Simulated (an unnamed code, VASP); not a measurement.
TlO2: VASP beside the unnamed code

Contents of INCAR:

```
PREC = Accurate
ENCUT = 600
EDIFF = 1E-6
ISMEAR = 0
SIGMA = 0.1
LREAL = F
LASPH = T
NELM = 100
ALGO = Normal
ISIF = 3
LWAVE = F
LCHARG = F
GGA = PE
IBRION = 2
NSW = 90
EDIFFG = -0.04
```

File KPOINTS:

```
regular mesh
0
Gamma
  6 6 6
```

File POSCAR:

```
TlO2
1.0
    4.3356296800      0.0000000000      0.0000000000
   -2.1678148400      3.7547654400      0.0000000000
    0.0000000000      0.0000000000      3.0322754900
Tl O
1 2
Direct
    0.0000000000      0.0000000000      0.0000000000
    0.3333333300      0.6666666700      0.4199999900
    0.6666666700      0.3333333300      0.5800000100
```

Input for the unnamed code:

```yaml
crystal:
  lattice:
    - [4.33562968, 0.0, 0.0]
    - [-2.16781484, 3.75476544, 0.0]
    - [0.0, 0.0, 3.03227549]
  atoms:
    - { symbol: Tl, position: [0.0, 0.0, 0.0] }
    - { symbol: O, position: [0.33333333, 0.66666667, 0.41999999] }
    - { symbol: O, position: [0.66666667, 0.33333333, 0.58000001] }
basis:
  ecutwfc: 420
kpoints:
  mp_grid: { grid: [6, 6, 6] }
hamiltonian:
  xc: pbe
scf:
  occupations: { method: gaussian, width: 0.1 }
  lower_state_search: "off"
output:
  forces: true
  stress: true
  eigenvalues: true
relax:
  adjacent_minimum: "off"
  f_tol: 0.04
  max_steps: 70
  cell: { stress_tol: 0.4 }
```

Change from the starting cell: species swapped into the TmCd2 type (P-3m1, No. 164).

Alike in both runs: task relaxation of cell and atoms; functional PBE; k mesh 6 × 6 × 6; occupations gaussian, width 0.1 eV; no spin polarisation.

|  | VASP | unnamed code |
| --- | --- | --- |
| version | VASP 6.6.1 | unnamed code |
| potentials or method | VASP PAW PBE potentials, release 64 (Tl_d, O) | scalar-relativistic, plane waves, PAW |
| plane-wave cutoff (eV) | 600 | 420 |
| valence electrons in the cell | 25 | 25 |

```csv
,VASP,unnamed code,unnamed code less VASP
"gap on the k mesh at the Fermi level, each at its own relaxed structure (eV)",none,none,-
relaxed volume (Å³/atom),13.74,14.19,+0.453
relaxed cell length with the largest relative difference (Å),3.839,4.000,+0.1609
energy change over the relaxation (meV/atom),-880,-900,-19.7
```

A gap of «none» marks a metal or a gap that the smearing closes.

Caveats: the volume moved by over 15 % (VASP); an odd number of electrons without spin polarisation forces a metal; a magnetic or distorted state may lie lower. Spin-orbit coupling is left out, which matters for the levels of Tl.

Time and hardware:

|  | VASP | unnamed code |
| --- | --- | --- |
| wall time | not given | 30 s |
| run on | 1 core | 1 thread |
| processor | Intel Xeon 6975P-C | Intel Xeon Platinum 8375C (Ice Lake) |
| launch command | `mpirun -np 1 vasp_std > vasp.out` | `dft run input.yaml --threads 1 --pin off --max-ram 2048MiB --backend cpu --events-out ev --progress --plain --runs-dir out` |

Each time is that of a single run on a host shared with other jobs, which can slow it. The unnamed code's time covers its whole relaxation, of 16 steps. The unnamed code was a development build.
